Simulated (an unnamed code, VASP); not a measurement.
# ZrB2 (ZrB2 strained to the junction's net) in two plane-wave programs

One calculation is typed for both programs; each brings its own data sets. How far apart do they land? The structure shown is the end of the unnamed-code relaxation below.

Method: plane waves, with VASP 6.6.1 beside it; PBE, in the unnamed code.

## 1. Set-up

The structure is hexagonal, space group P6/mmm (No. 191). Conventional cell: a = 3.229 Å, b = 3.229 Å, c = 3.508 Å, α = 90.00°, β = 90.00°, γ = 120.00°. Nearest to Zr lie 12 B at 2.56 Å. B has 3 B at 1.86 Å and 6 Zr at 2.56 Å nearest. Farther neighbours are not listed.

## 2. The unnamed code: relaxation, PBE

The unnamed code runs on its default PAW (the set named soft_2) files.

This run makes the geometry at which the two programs are then compared.

Input file input.yaml:

```yaml
crystal:
  lattice:
    - [3.229, 0.0, 0.0]
    - [-1.6145, 2.7963960288, 0.0]
    - [0.0, 0.0, 3.5117091195]
  atoms:
    - { symbol: Zr, position: [0.0, 0.0, 0.0] }
    - { symbol: B, position: [0.3333333333, 0.6666666667, 0.5] }
    - { symbol: B, position: [0.6666666667, 0.3333333333, 0.5] }
kpoints:
  mp_grid: { grid: [12, 12, 9] }
scf:
  occupations: { method: fermi_dirac, width: 0.1 }
  max_iter: 150
hamiltonian:
  xc: pbe
relax:
  f_tol: 0.01
  max_steps: 40
  cell: { fix: [a, b, angles] }
```

Launch:

```sh
$ dft run input.yaml --threads 4 --pin off --max-ram 10240MiB --backend cpu --events-out ev --progress --plain --runs-dir out
```

Numbers of over 12 decimals in the logs are rounded to 6 here.

The log of the run:

```text
Engine: dft, aarch64-unknown-linux-gnu
Pseudopotentials: kind: paw
Pseudopotential: Zr, paw, valence charge 12, recommended cutoff 420 eV (normal), Zr.paw
Pseudopotential: B, paw, valence charge 3, recommended cutoff 420 eV (normal), B.paw
Functional definition: PBE
  parameter kappa = 0.804
  parameter beta = 0.066725
  exchange = pbe_x(kappa = kappa, mu = beta*pi^2/3)
  correlation = pbe_c(beta = beta)
Crystal: 3 atoms, lattice volume = 31.709 Å³
Basis set: ecut = 420 eV, 635 PW (Γ), exchange–correlation on 48×48×48 points (8 copies of the dense FFT grid, shifted against one another)
Bands: 13, of which v1, the nominal top of the filled ones, is band 9 counted from 1 (8 counted from 0)
Symmetry: 24 space group operations
Space group: P6/mmm (ITA 191), of the structure as read, at distance tolerance 3.2e-5 Å
k-points: 95 of 1296
Non-local potential: Zr, projectors of the file, l = 0: 3, l = 1: 2, l = 2: 2, l = 3: 2
Non-local potential: B, projectors of the file, l = 0: 2, l = 1: 2, l = 2: 1
PAW form: soft (Blöchl's): semilocal exchange-correlation on the pseudo side does not see the compensation charge
PAW one-centre angular grid: Zr, 590 points (default); XC on 64 Gauss nodes
PAW one-centre angular grid: B, 110 points (default); XC on 64 Gauss nodes
Initial density: superposition of atomic densities (neutral atoms: chi_scale 0, normalization atom), corrected by the library's trained network
Initial wavefunctions: pseudopotential atomic-orbital guess
Functional: x = pbe(κ = 0.804, μ = 0.219515), c = pbe(β = 0.066725)
SCF iter   1: F=—  HF=-4498.693469 eV  |F-HF|=—  |Δ(HF+E_count)|=         —  Δρ=1.76e-3  dr2=9.87e-4  ethr=1.77e-3  ⟨swp⟩=4.8  Hψ=5954  notcnv=0
preconditioner: auto → none  [metal: Δε(μ)=0.100 eV  Ē_g=8.664 eV  σ=0.100 eV  W_gap=0.24  n_scr=8 (ndim 8)  ℏωp=20.9 eV  f_vac=0.000  D(μ)=0.25/eV (n_scr^D=0)  sad-step TF]
SCF iter   2: F=—  HF=-4498.693342 eV  |F-HF|=—  |Δ(HF+E_count)|=   1.28e-4  Δρ=9.55e-4  dr2=3.00e-4  ethr=5.48e-6  ⟨swp⟩=2.4  Hψ=2680  notcnv=0
SCF iter   3: F=—  HF=-4498.693343 eV  |F-HF|=—  |Δ(HF+E_count)|=   1.02e-6  Δρ=3.11e-4  dr2=3.30e-5  ethr=1.67e-6  ⟨swp⟩=2.0  Hψ=1717  notcnv=0
SCF iter   4: F=—  HF=-4498.693340 eV  |F-HF|=—  |Δ(HF+E_count)|=   2.96e-6  Δρ=9.06e-5  dr2=2.21e-6  ethr=1.84e-7  ⟨swp⟩=2.2  Hψ=1928  notcnv=0
SCF iter   5: F=—  HF=-4498.693339 eV  |F-HF|=—  |Δ(HF+E_count)|=   4.31e-7  Δρ=2.59e-5  dr2=1.27e-7  ethr=1.23e-8  ⟨swp⟩=2.2  Hψ=1798  notcnv=0
SCF iter   6: F=-4498.693339 eV  HF=-4498.693339 eV  |F-HF|=3.21e-9  |Δ(HF+E_count)|=   3.24e-8  Δρ=4.33e-6  dr2=4.19e-9  ethr=5.56e-10  ⟨swp⟩=4.0  Hψ=4143  notcnv=0
SCF 1 converged in 6 iterations: F = -4498.693339 eV  dr2 = 4.19e-9
  greatest PAW one-centre occupation: 0.996 electrons in one spin orbital (limit 2), on the Zr atom at site 0 (counted from 0), in its partial waves of l = 0
relax step   1: F+E_penalty+E_count = -4498.69333929 eV  Δ(F+E_penalty+E_count) = +0.000e0 eV  max|allowed force component| = 8.635e-17 eV/Å  Δτ_max = 0.0000 Å  P = -6.552 GPa  Ω = 31.709 Å³  fix = [a, b, alpha, beta, gamma]  reactions: a -9.630, b -9.630 GPa  (6 SCF iters, dr2 threshold 1.00e-7 eV, accepted)
[...]
relax step   2: F+E_penalty+E_count = -4498.69341225 eV  Δ(F+E_penalty+E_count) = -7.296e-5 eV  max|allowed force component| = 1.357e-16 eV/Å  Δτ_max = 0.0000 Å  P = -6.152 GPa  Ω = 31.648 Å³  energy of the carried Pulay correction = +7.390e-5 eV  fix = [a, b, alpha, beta, gamma]  (3 SCF iters, dr2 threshold 3.00e-7 eV, rejected (line search))
[...]
relax step   3: F+E_penalty+E_count = -4498.69341371 eV  Δ(F+E_penalty+E_count) = -7.442e-5 eV  max|allowed force component| = 4.009e-16 eV/Å  Δτ_max = 0.0000 Å  P = -6.353 GPa  Ω = 31.679 Å³  energy of the carried Pulay correction = +3.674e-5 eV  fix = [a, b, alpha, beta, gamma]  reactions: a -9.530, b -9.530 GPa  (5 SCF iters, accepted)
[...]
relax step   4: F+E_penalty+E_count = -4498.69337310 eV  Δ(F+E_penalty+E_count) = +4.061e-5 eV  max|allowed force component| = 3.886e-16 eV/Å  Δτ_max = 0.0000 Å  P = -6.354 GPa  Ω = 31.679 Å³  fix = [a, b, alpha, beta, gamma]  reactions: a -9.530, b -9.530 GPa  stress off target by 2.38e-3 GPa on what of the cell is left free  SCF on the basis re-selected at this cell (its energy is not comparable with the rows above)  (4 SCF iters)
basis re-selected at this cell: Δ(F+E_penalty+E_count) = +4.061e-5 eV, ΔP = -0.001 GPa vs the last step (what re-selecting the basis moved, of the pressure what is left beyond the Pulay correction that the steps carried, after the strain that the cell walked since its last selection, with what the two solves' SCF thresholds leave and, on support functions, any second-order correction that the steps lacked; it is no m [...]
SCF converged after 4 iterations
Free energy (F): -4498.693373 eV
Harris-Foulkes:  -4498.693373 eV  (|F-HF|=3.27e-11)
Internal energy: -4498.684449 eV  (E = F + TS)
E sigma→0 (E₀):  -4498.688911 eV
Entropy (-TS):   -0.008925 eV (-2.975 meV/atom)
Fermi energy:    15.339168 eV
--- Per-component energies (eV) ---
  E_band       = -33.846560
  E_kinetic    = 432.279444
  E_local      = -571.141955  (includes V_loc(G=0)·N_el)
  E_nonlocal   = 100.296431
  E_hartree    = 179.976756
  E_xc         = -228.018619
  E_vxc        = -270.118424  (∫ρ·V_xc dr)
  E_paw        = -3110.732954  (= ΣΔE_a)
  E_vpaw       = -85.115544  (= ΣTr[D̂ρ^β])
  E_aug_tail   = 0.000015  (compensation charges beyond the density's cutoff)
  E_ewald      = -1301.343568
  E_smearing   = -0.008925  (= −TS)
  E_closure    = 0.000000  (closes the sum)
  Σ components = -4498.693373   (vs F -4498.693373, Δ=0.00e0)
--- Forces (eV/Å), atoms counted from 1 ---
  atom   1  Zr    -0.00000000     0.00000000     0.00000000
  atom   2  B      0.00000000     0.00000000     0.00000000
  atom   3  B     -0.00000000    -0.00000000    -0.00000000
  max |Σ_I F_I| component: 3.70e-17 eV/Å
--- Stress (GPa, compression-positive) ---
       -9.530461       0.000000      -0.000000
       -0.000000      -9.530461      -0.000000
       -0.000000      -0.000000      -0.002377
  P = ⅓ Tr σ = -6.3544 GPa (-63.544 kbar)
--- Relaxed structure (3 steps of the walk, 2 accepted, 1 SCFs on fresh bases) ---
  F+E_penalty+E_count = -4498.69337310 eV   max|allowed force component| = 3.886e-16 eV/Å   (the final SCF, on the basis selected at the relaxed cell)
  cell:  # Å, volume = 31.6787 Å³
    - [3.229000, 0, 0]
    - [-1.614500, 2.796396, 0]
    - [0, 0, 3.508336]
  atoms:
    - { symbol: Zr, position: [0, 0, 0.0] }
    - { symbol: B, position: [0.333333, 0.666667, 0.5] }
    - { symbol: B, position: [0.666667, 0.333333, 0.5] }
```

Run time: 3.1 s. Hardware: 4 threads of Arm Neoverse V1, shared host; peak memory 0.35 GiB.

The column dr2 measures how far the density is from self-consistency, as an energy; F and HF (Harris–Foulkes) agree once it is small.

## 3. VASP: single point, PBE

The same cell, functional, mesh and smearing now go to VASP, with its own data sets.

Lines of VASP's logs that name or quote its potential files are left out.

Input file INCAR:

```
SYSTEM = ZrB2
PREC = Accurate
ENCUT = 500
EDIFF = 1E-06
NELM = 120
ISMEAR = -1
SIGMA = 0.1
LREAL = .FALSE.
ALGO = Normal
GGA = PE
NBANDS = 15
LASPH = .TRUE.
LORBIT = 11
LWAVE = .FALSE.
LCHARG = .FALSE.
ISIF = 2
GGA_COMPAT = .FALSE.
KPAR = 2
```

Input file POSCAR:

```
ZrB2
1.0
    3.2290000000      0.0000000000      0.0000000000
   -1.6145000000      2.7963960288      0.0000000000
    0.0000000000      0.0000000000      3.5083364074
Zr B
1 2
Direct
    0.0000000000      0.0000000000      0.0000000000
    0.3333333333      0.6666666667      0.5000000000
    0.6666666667      0.3333333333      0.5000000000
```

Input file KPOINTS:

```
Automatic mesh
0
Gamma
12 12 9
0 0 0
```

The projector-augmented-wave data sets are Zr_sv and B (PBE family, release 64).

Launch:

```sh
$ mpirun -np 2 vasp_std
```

The log of the run:

```text
[banner, memory and clock lines left out]
running    2 mpi-ranks, on    1 nodes
 distrk:  each k-point on    1 cores,    2 groups
 distr:  one band on    1 cores,    1 groups

 POSCAR found type information on POSCAR ZrB
 POSCAR found :  2 types and       3 ions
 LDA part: xc-table for (Slater+PW92), standard interpolation
 POSCAR, INCAR and KPOINTS ok, starting setup
 FFT: planning ... GRIDC
 FFT: planning ... GRID_SOFT
 FFT: planning ... GRID
 WAVECAR not read
 entering main loop
       N       E                     dE             d eps       ncg     rms          rms(c)
DAV:   1     0.988223901127E+02    0.98822E+02   -0.94811E+03  2850   0.115E+03
DAV:   2    -0.232218403869E+02   -0.12204E+03   -0.11756E+03  3599   0.297E+02
DAV:   3    -0.274295096124E+02   -0.42077E+01   -0.41884E+01  4705   0.467E+01
DAV:   4    -0.274896525893E+02   -0.60143E-01   -0.60131E-01  3276   0.524E+00
DAV:   5    -0.274907716801E+02   -0.11191E-02   -0.11191E-02  4440   0.517E-01    0.205E+01
DAV:   6    -0.249920307597E+02    0.24987E+01   -0.60677E+00  3530   0.166E+01    0.817E+00
DAV:   7    -0.249527904317E+02    0.39240E-01   -0.69915E-01  4241   0.522E+00    0.289E+00
DAV:   8    -0.249551469101E+02   -0.23565E-02   -0.89862E-02  3471   0.256E+00    0.530E-01
DAV:   9    -0.249512157091E+02    0.39312E-02   -0.19254E-02  3629   0.106E+00    0.173E-01
DAV:  10    -0.249510740320E+02    0.14168E-03   -0.10867E-03  3376   0.303E-01    0.393E-02
DAV:  11    -0.249510834112E+02   -0.93792E-05   -0.48206E-05  4030   0.676E-02    0.105E-02
DAV:  12    -0.249510824215E+02    0.98967E-06   -0.25219E-06  3083   0.117E-02
   1 F= -.24951082E+02 E0= -.24946622E+02  d E =-.892049E-02
```

From OUTCAR (step 3):

```text
ion  position               nearest neighbor table
   1  0.000  0.000  0.000-   2 2.56   3 2.56   2 2.56   3 2.56   2 2.56   2 2.56   3 2.56   3 2.56
                             3 2.56   3 2.56   2 2.56   2 2.56
   2  0.333  0.667  0.500-   3 1.86   3 1.86   3 1.86   1 2.56   1 2.56   1 2.56   1 2.56   1 2.56
                             1 2.56
   3  0.667  0.333  0.500-   2 1.86   2 1.86   2 1.86   1 2.56   1 2.56   1 2.56   1 2.56   1 2.56
                             1 2.56

  LATTYP: Found a hexagonal cell.
 ALAT       =     3.2290000000
 C/A-ratio  =     1.0865086427

 Subroutine GETGRP returns: Found 24 space group operations
 (whereof 24 operations were pure point group operations)

The static configuration has the point symmetry D_6h.

 Found     95 irreducible k-points:

   k-points           NKPTS =     95   k-points in BZ     NKDIM =     95   number of bands    NBANDS=     15

   dimension x,y,z NGX =    24 NGY =   24 NGZ =   28
   dimension x,y,z NGXF=    48 NGYF=   48 NGZF=   56

   ENCUT  =  500.0 eV  36.75 Ry    6.06 a.u.   5.89  5.89  6.40*2*pi/ulx,y,z

   NELECT =      18.0000    total number of electrons

 k-points in reciprocal lattice and weights: Automatic mesh
   0.00000000  0.00000000  0.00000000       0.001
   0.08333333  0.00000000  0.00000000       0.005
   0.16666667  0.00000000  0.00000000       0.005
   0.25000000  0.00000000  0.00000000       0.005
   0.33333333  0.00000000  0.00000000       0.005
   0.41666667 -0.00000000  0.00000000       0.005
   0.50000000  0.00000000  0.00000000       0.002
   0.08333333  0.08333333  0.00000000       0.005
   0.16666667  0.08333333  0.00000000       0.009
[...]
0.33333333  0.25000000  0.44444444       0.019
   0.33333333  0.33333333  0.44444444       0.003

 average (electrostatic) potential at core
       1 -73.2587       2 -22.5125       3 -22.5125

 E-fermi :  10.2280

 k-point     1 :       0.0000    0.0000    0.0000
  band No.  band energies     occupation
    ...
      5      -2.3551      2.00000
      6       7.4617      2.00000
      7       7.4617      2.00000
      8       7.7585      2.00000
      9       8.0433      2.00000
     10      13.4580      0.00000
     11      13.4580      0.00000
     12      14.4311      0.00000
     13      14.4311      0.00000
     14      14.4999      0.00000
    ...

 k-point     2 :       0.0833    0.0000    0.0000
  band No.  band energies     occupation
    ...
      5      -2.2207      2.00000
      6       7.0622      2.00000
      7       7.4676      2.00000
      8       7.8737      2.00000
      9       7.8940      2.00000
     10      13.3792      0.00000
     11      13.5379      0.00000
     12      13.6839      0.00000
     13      13.8410      0.00000
     14      15.0967      0.00000
    ...

 k-point     3 :       0.1667    0.0000    0.0000
  band No.  band energies     occupation
    ...
      5      -1.8319      2.00000
      6       6.1195      2.00000
      7       7.4578      2.00000
      8       7.5434      2.00000
      9       8.1284      2.00000
     10      12.6175      0.00000
     11      13.1743      0.00000
     12      13.4579      0.00000
     13      14.0444      0.00000
     14      16.1136      0.00000
    ...

  Total       -1.8575635     -1.8575635      0.0366932      0.0000000      0.0000000     -0.0000000
  in kB      -93.9477320    -93.9477320      1.8557872      0.0000000      0.0000000     -0.0000000
  external PRESSURE =     -62.0132256 kB  Pullay stress =       0.0000000 kB

  energy-cutoff  :      500.00
  volume of cell :       31.68
      direct lattice vectors                 reciprocal lattice vectors
     3.229000000  0.000000000  0.000000000     0.309693404  0.178801570  0.000000000
    -1.614500000  2.796396029  0.000000000     0.000000000  0.357603140  0.000000000
     0.000000000  0.000000000  3.508336407     0.000000000  0.000000000  0.285035380

 POSITION                                       TOTAL-FORCE (eV/Angst)
 -----------------------------------------------------------------------------------
      0.00000      0.00000      0.00000        -0.000000      0.000000     -0.000000
     -0.00000      1.86426      1.75417         0.000000      0.000000      0.000000
      1.61450      0.93213      1.75417        -0.000000      0.000000     -0.000000
 -----------------------------------------------------------------------------------
    total drift:                               -0.000000      0.000000      0.000000

  FREE ENERGIE OF THE ION-ELECTRON SYSTEM (eV)
  ---------------------------------------------------
  free  energy   TOTEN  =       -24.9510824215 eV

  energy  without entropy=      -24.9421619339  energy(sigma->0) =      -24.94662218

 total charge
# of ion       s       p       d       tot
------------------------------------------
    1        2.161   6.024   1.738   9.924
    2        0.655   1.203   0.000   1.858
    3        0.655   1.203   0.000   1.858
--------------------------------------------------
tot          3.471   8.431   1.738  13.640

[... 3 further parts left out ...]
```

The run ends at a pressure of -6.20 GPa.

## 4. Side by side

Known differences besides the potentials themselves: the cutoff is 420 eV in the unnamed code and 500 eV in VASP; the unnamed code's pressure holds a Pulay correction, VASP's none. Total energies have different zeros and are not compared.

Compared:

```
      quantity  unnamed  VASP  difference
pressure (GPa)   -6.35  -6.20       -0.15
```

## 5. Outcome

| Item | Value |
| --- | --- |
| difference in pressure (single point, PBE) | -0.15 GPa |

What this shows: The difference in pressure is -0.15 GPa (single point, PBE), within the 1 GPa picked in this series as the mark of a large difference. Such differences can come from data sets, numerical settings and the points named under the comparisons, not from the functional's error against experiment.

[Lines on the potential files, build, host, timing and source positions are cut from VASP's logs without a mark.]

[Logs are printed without paths, hosts, clocks, repeated set-up lines and the standing remarks that a program may print on its own settings, such as how far it seeks lower states.]

[Hosts, paths, dates, database ids (printed as entryN), source tags and the programs' standing remarks are cut or masked in the printed files.]

[VASP runs that did not converge can be left out without a line of their own.]
